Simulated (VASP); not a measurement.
OSZICAR of a VASP run on IrO2 (rutile):

### OSZICAR
```
       N       E                     dE             d eps       ncg     rms          rms(c)
DAV:   1     0.475870076027E+03    0.47587E+03   -0.21561E+04  4516   0.167E+03
DAV:   2     0.111387825326E+02   -0.46473E+03   -0.45553E+03  4591   0.477E+02
DAV:   3    -0.478256652589E+02   -0.58964E+02   -0.57696E+02  6644   0.163E+02
DAV:   4    -0.501553422379E+02   -0.23297E+01   -0.22986E+01  5565   0.317E+01
DAV:   5    -0.502213603267E+02   -0.66018E-01   -0.65832E-01  6048   0.554E+00    0.490E+01
DAV:   6    -0.430796919641E+02    0.71417E+01   -0.52541E+01  6776   0.638E+01    0.227E+01
DAV:   7    -0.423650885986E+02    0.71460E+00   -0.65513E+00  6855   0.304E+01    0.148E+01
DAV:   8    -0.422559517155E+02    0.10914E+00   -0.63993E-01  7142   0.882E+00    0.932E-01
DAV:   9    -0.422525230980E+02    0.34286E-02   -0.30723E-02  5550   0.135E+00    0.461E-01
DAV:  10    -0.422506029380E+02    0.19202E-02   -0.69138E-03  6174   0.100E+00    0.140E-01
DAV:  11    -0.422505340170E+02    0.68921E-04   -0.12475E-03  5451   0.250E-01    0.520E-02
DAV:  12    -0.422505362473E+02   -0.22303E-05   -0.84873E-05  6788   0.126E-01    0.333E-02
DAV:  13    -0.422505372963E+02   -0.10490E-05   -0.15303E-05  5582   0.310E-02    0.388E-03
DAV:  14    -0.422505371877E+02    0.10855E-06   -0.54312E-07  5716   0.591E-03    0.188E-03
DAV:  15    -0.422505371954E+02   -0.76375E-08   -0.11528E-07  3257   0.490E-03
   1 F= -.44104989E+02 E0= -.44104989E+02  d E =0.000000E+00
```

Question: Which electronic solver shows in the log?

Answer: It is blocked Davidson (ALGO = Normal, or the opening steps of other solvers). The INCAR had ALGO = Normal.

Question: Can the final energy be trusted as converged?

Answer: The calculation finished and met its thresholds. It stopped with EDIFF = 1E-7, NELM = 100 (PBE GGA with D4 dispersion, plane waves, VASP's PBE PAW potentials (set 64)).

The compound is IrO2 in the rutile structure. It was relaxed first.
